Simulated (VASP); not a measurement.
**InP (space group P6_3mc): computed properties**

Computed with PBEsol GGA, VASP's PBE PAW potentials (set 64) (plane waves; VASP).

space group: P6_3mc (186)
cell: a = 4.1496 Å, b = 4.1496 Å, c = 6.8046 Å, α = 90.00°, β = 90.00°, γ = 120.00°
volume per atom: 25.37 Å³/atom
band gap (over mesh and band path): 0.64 eV
smallest direct gap (over mesh and band path): 0.64 eV
Hill bulk modulus: 66.9 GPa
Hill shear modulus: 31.8 GPa
Poisson's ratio: 0.295
band-edge character without spin-orbit coupling: direct, Γ to Γ
band gap with spin-orbit coupling: 0.61 eV
density: 4.77 g/cm³
C11: 113 GPa
C12: 50.3 GPa
C13: 36.3 GPa
C33: 131 GPa
C44: 26.4 GPa
C66: 31.4 GPa

Space group P6₃mc (No. 186); a = b = 4.150 Å, c = 6.805 Å, α = β = 90.00°, γ = 120.00°

```tsv
atom	site	symmetry	x	y	z
In	2b	3m.	0.3333	0.6667	0.0001
P	2b	3m.	0.3333	0.6667	0.3749
```

Unless said otherwise, spin-orbit coupling is left out, though it shifts the bands of the heavy elements here.

The structure comes from a computed database's InP entry (P6_3mc); how it stands against other phases isn't given here. It was relaxed first. Symmetry was kept, so distortions that lower it aren't found.
